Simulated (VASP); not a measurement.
A run of VASP 6.6.1:

INCAR

```
SYSTEM = TaO2
ALGO = Fast
EDIFF = 1E-6
ENCUT = 520
GGA = CA
ISIF = 2
ISMEAR = 0
ISPIN = 2
LASPH = .TRUE.
LCHARG = .FALSE.
LDAU = .TRUE.
LDAUJ = 0 0
LDAUL = 2 -1
LDAUPRINT = 1
LDAUTYPE = 2
LDAUU = 8 0
LMAXMIX = 4
LORBIT = 11
LREAL = .FALSE.
LWAVE = .FALSE.
MAGMOM = 0.5 0 0
NELM = 60
PREC = Accurate
SIGMA = 0.05
```

Contents of KPOINTS:

```
k-points
0
G
  7 7 7
  0 0 0
```

File POSCAR:

```
TaO2
1.0
    1.5280424400      0.8822157100      4.6198478000
   -1.5280424400      0.8822157100      4.6198478000
    0.0000000000     -1.7644314300      4.6198478000
Ta O
1 2
Direct
    0.0000000000      0.0000000000      0.0000000000
    0.2520000000      0.2520000000      0.2520000000
    0.7480000000      0.7480000000      0.7480000000
```

Potentials or basis: VASP PAW LDA potentials, release 64 (Ta_pv, O).

The run is started by

```console
$ cat potpaw_LDA.64/Ta_pv/POTCAR potpaw_LDA.64/O/POTCAR > POTCAR
$ mpirun -np 1 vasp_std > vasp.out
```

Hardware: 1 thread of Intel(R) Xeon(R) Platinum 8488C (Sapphire Rapids) (shared host).

Problem. Estimate the wall time of this run.

Solution. Run time: 110 s on 1 thread of Intel(R) Xeon(R) Platinum 8488C (Sapphire Rapids), with other jobs on the host, peak memory 0.24 GiB. Counts: scf iterations 19, k points 44.
